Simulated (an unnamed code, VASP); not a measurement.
# TaS2 (2H-TaS2, 1 layer): VASP beside the unnamed code, part 2 of 2

Wanted: the spread between two codes on one cell, functional and k mesh. The structure shown is the end of the unnamed-code relaxation below.

VASP 6.6.1 and the unnamed code.

So far: Set-up; the unnamed code: relaxation, PBE.

## 3. VASP: single point, PBE

Level of this step: PBE; plane waves and PAW (S, Ta_pv) (VASP).

The same cell, functional, mesh and smearing now go to VASP, with its own data sets.

Lines of VASP's logs that name or quote its potential files are left out.

INCAR

```
SYSTEM = TaS2
PREC = Accurate
ENCUT = 500
EDIFF = 1E-06
NELM = 120
ISMEAR = -1
SIGMA = 0.05
LREAL = .FALSE.
ALGO = Normal
GGA = PE
NBANDS = 17
LASPH = .TRUE.
LORBIT = 11
LWAVE = .FALSE.
LCHARG = .FALSE.
ISIF = 2
LDIPOL = .TRUE.
IDIPOL = 3
DIPOL = 0.5 0.5 0.5
LVHAR = .TRUE.
GGA_COMPAT = .FALSE.
NELMDL = -8
```

POSCAR

```
TaS2
1.0
    3.3408097527      0.0000000000      0.0000000000
   -1.6704048764      2.8932261151      0.0000000000
    0.0000000000      0.0000000000     20.4879602444
S Ta
2 1
Direct
    0.3333333333      0.6666666667      0.4237022884
    0.3333333333      0.6666666667      0.5762977139
    0.0000000000      0.0000000000      0.4999999976
```

KPOINTS

```
Automatic mesh
0
Gamma
12 12 1
0 0 0
```

PAW data sets: S and Ta_pv (PBE family, release 64).

Command:

```sh
$ mpirun -np 1 vasp_std
```

Numbers of over 12 decimals in the logs are rounded to 6 here.

Output:

```text
[banner, memory and clock lines left out]
running    1 mpi-ranks, on    1 nodes
 distrk:  each k-point on    1 cores,    1 groups
 distr:  one band on    1 cores,    1 groups

 POSCAR found type information on POSCAR S Ta
 POSCAR found :  2 types and       3 ions
 LDA part: xc-table for (Slater+PW92), standard interpolation
 POSCAR, INCAR and KPOINTS ok, starting setup
 FFT: planning ... GRIDC
 FFT: planning ... GRID_SOFT
 FFT: planning ... GRID
 WAVECAR not read
 entering main loop
       N       E                     dE             d eps       ncg     rms          rms(c)
DAV:   1     0.135395459072E+03    0.13540E+03   -0.10255E+04   798   0.984E+02
DAV:   2    -0.113037988440E+02   -0.14670E+03   -0.14381E+03   820   0.213E+02
DAV:   3    -0.246312129216E+02   -0.13327E+02   -0.13270E+02   929   0.635E+01
DAV:   4    -0.248479155673E+02   -0.21670E+00   -0.21603E+00   913   0.928E+00
DAV:   5    -0.248540474640E+02   -0.61319E-02   -0.61256E-02   930   0.148E+00
DAV:   6    -0.248542908239E+02   -0.24336E-03   -0.24332E-03   909   0.282E-01
DAV:   7    -0.248543017253E+02   -0.10901E-04   -0.10901E-04   953   0.573E-02
DAV:   8    -0.248543023476E+02   -0.62228E-06   -0.62184E-06   813   0.134E-02    0.188E+01
DAV:   9    -0.233589085122E+02    0.14954E+01   -0.70016E+00   753   0.158E+01    0.977E+00
DAV:  10    -0.232500292841E+02    0.10888E+00   -0.10225E+00   794   0.567E+00    0.315E+00
DAV:  11    -0.232305307227E+02    0.19499E-01   -0.18392E-01   800   0.267E+00    0.101E+00
DAV:  12    -0.232277439182E+02    0.27868E-02   -0.84204E-03   930   0.647E-01    0.479E-01
DAV:  13    -0.232261552929E+02    0.15886E-02   -0.74611E-03   831   0.529E-01    0.840E-02
DAV:  14    -0.232259620630E+02    0.19323E-03   -0.78389E-04   872   0.177E-01    0.607E-02
[...]
DAV:  18    -0.232262422007E+02   -0.16895E-03   -0.23213E-05   826   0.213E-02    0.123E-02
DAV:  19    -0.232262910740E+02   -0.48873E-04   -0.25836E-06   753   0.795E-03    0.396E-03
DAV:  20    -0.232263192710E+02   -0.28197E-04   -0.20991E-06   695   0.609E-03    0.224E-03
DAV:  21    -0.232263222028E+02   -0.29317E-05   -0.54436E-07   710   0.308E-03    0.312E-03
DAV:  22    -0.232263308214E+02   -0.86187E-05   -0.65424E-07   534   0.289E-03    0.217E-03
DAV:  23    -0.232263326796E+02   -0.18581E-05   -0.47533E-08   563   0.102E-03    0.129E-03
DAV:  24    -0.232263362792E+02   -0.35996E-05   -0.15639E-07   656   0.125E-03    0.664E-04
DAV:  25    -0.232263368098E+02   -0.53061E-06   -0.13687E-08   441   0.534E-04
   1 F= -.23226337E+02 E0= -.23216673E+02  d E =-.193284E-01
```

From OUTCAR (step 3):

```text
ion  position               nearest neighbor table
   1  0.333  0.667  0.424-   3 2.48   3 2.48   3 2.48
   2  0.333  0.667  0.576-   3 2.48   3 2.48   3 2.48
   3  0.000  0.000  0.500-   1 2.48   1 2.48   1 2.48   2 2.48   2 2.48   2 2.48

  LATTYP: Found a hexagonal cell.
 ALAT       =     3.3408097527
 C/A-ratio  =     6.1326330324

 Subroutine GETGRP returns: Found 12 space group operations
 (whereof 12 operations were pure point group operations)

The static configuration has the point symmetry D_3h.

 Found     19 irreducible k-points:

   k-points           NKPTS =     19   k-points in BZ     NKDIM =     19   number of bands    NBANDS=     17

   dimension x,y,z NGX =    24 NGY =   24 NGZ =  150
   dimension x,y,z NGXF=    48 NGYF=   48 NGZF=  300

   ENCUT  =  500.0 eV  36.75 Ry    6.06 a.u.   6.09  6.09 37.35*2*pi/ulx,y,z

   NELECT =      23.0000    total number of electrons

 k-points in reciprocal lattice and weights: Automatic mesh
   0.00000000  0.00000000  0.00000000       0.007
   0.08333333 -0.00000000  0.00000000       0.042
   0.16666667 -0.00000000  0.00000000       0.042
   0.25000000 -0.00000000  0.00000000       0.042
   0.33333333 -0.00000000  0.00000000       0.042
   0.41666667 -0.00000000  0.00000000       0.042
   0.50000000 -0.00000000  0.00000000       0.021
   0.08333333  0.08333333  0.00000000       0.042
   0.16666667  0.08333333  0.00000000       0.083
[...]
0.33333333  0.25000000  0.00000000       0.083
   0.33333333  0.33333333  0.00000000       0.014

 dipolmoment           0.000000      0.000000      0.000000 electrons x Angstroem

 average (electrostatic) potential at core
       1 -93.8959       2 -93.8959       3 -45.7873

 E-fermi :  -2.7944

 k-point     1 :       0.0000    0.0000    0.0000
  band No.  band energies     occupation
    ...
      7      -5.2305      2.00000
      8      -5.2305      2.00000
      9      -4.3239      2.00000
     10      -4.1104      2.00000
     11      -4.1104      2.00000
     12      -1.7713      0.00000
     13       0.4374      0.00000
     14       0.4374      0.00000
     15       0.5301      0.00000
     16       0.5301      0.00000
    ...

 k-point     2 :       0.0833   -0.0000    0.0000
  band No.  band energies     occupation
    ...
      7      -5.5267      2.00000
      8      -5.1444      2.00000
      9      -4.7382      2.00000
     10      -4.2660      2.00000
     11      -3.8972      2.00000
     12      -1.8730      0.00000
     13       0.3679      0.00000
     14       0.3854      0.00000
     15       0.4675      0.00000
     16       0.6442      0.00000
    ...

 k-point     3 :       0.1667   -0.0000    0.0000
  band No.  band energies     occupation
    ...
      7      -6.2036      2.00000
      8      -5.3436      2.00000
      9      -4.9108      2.00000
     10      -4.6333      2.00000
     11      -3.8812      2.00000
     12      -2.2348      0.00003
     13       0.1999      0.00000
     14       0.3454      0.00000
     15       0.4639      0.00000
     16       1.1367      0.00000
    ...

  Total       -0.0144160     -0.0144160     -0.0163704      0.0000000      0.0000000      0.0000000
  in kB       -0.1166330     -0.1166330     -0.1324456      0.0000000      0.0000000      0.0000000
  external PRESSURE =      -0.1219039 kB  Pullay stress =       0.0000000 kB

  energy-cutoff  :      500.00
  volume of cell :      198.03
      direct lattice vectors                 reciprocal lattice vectors
     3.340809753  0.000000000  0.000000000     0.299328628  0.172817464  0.000000000
    -1.670404876  2.893226115  0.000000000     0.000000000  0.345634928  0.000000000
     0.000000000  0.000000000 20.487960244     0.000000000  0.000000000  0.048809154

 POSITION                                       TOTAL-FORCE (eV/Angst)
 -----------------------------------------------------------------------------------
     -0.00000      1.92882      8.68080         0.000000      0.000000     -0.002935
     -0.00000      1.92882     11.80716        -0.000000     -0.000000      0.002935
      0.00000      0.00000     10.24398         0.000000      0.000000     -0.000000
 -----------------------------------------------------------------------------------
    total drift:                                0.000000     -0.000000      0.000006

  FREE ENERGIE OF THE ION-ELECTRON SYSTEM (eV)
  ---------------------------------------------------
  free  energy   TOTEN  =       -23.2263368098 eV

  energy  without entropy=      -23.2070083625  energy(sigma->0) =      -23.21667259

 vacuum level on the upper side and lower side of the slab         3.113         3.113

 total charge
# of ion       s       p       d       tot
------------------------------------------
    1        1.351   2.380   0.000   3.731
    2        1.351   2.380   0.000   3.731
    3        0.296   6.210   2.276   8.781
--------------------------------------------------
tot          2.999  10.969   2.276  16.244

[... 3 further parts left out ...]
```

## 4. Differences

Known differences besides the potentials themselves: the data sets hold 25 valence electrons in the unnamed code (on its default PAW (the set named soft_2) files) and 23 in VASP; the cutoff is 420 eV in the unnamed code and 500 eV in VASP; the unnamed code's pressure holds a Pulay correction, VASP's none. Total energies have different zeros and are not compared.

Both answers:

```csv
quantity,unnamed code,VASP,difference
pressure (GPa),0.00,-0.01,+0.01
"work function, lower of the two faces (eV)",5.93,5.91,+0.02
"work function, higher of the two faces (eV)",5.93,5.91,+0.02
```

The largest component of a force difference here is 5 meV/Å. Where the cell holds vacuum, a pressure given here is an average over it and none of the material.

## 5. Outcome

```yaml
difference_in_work_function_higher_of_the_two_faces_single_point_pbe: 0.020 eV
```

What this shows: The difference in work function, higher of the two faces is 0.020 eV (single point, PBE). The data sets hold unlike numbers of valence electrons (25 in the unnamed code and 23 in VASP), so part of the differences may come from the potentials. How closely two codes agree says nothing of how well the functional describes the real material.

[Lines on the potential files, build, host, timing and source positions are cut from VASP's logs without a mark.]

[Logs are printed without paths, hosts, clocks, repeated set-up lines and the standing remarks that a program may print on its own settings, such as how far it seeks lower states.]

[Hosts, paths, dates, database ids (printed as entryN), source tags and the programs' standing remarks are cut or masked in the printed files.]

[VASP runs that did not converge can be left out without a line of their own.]
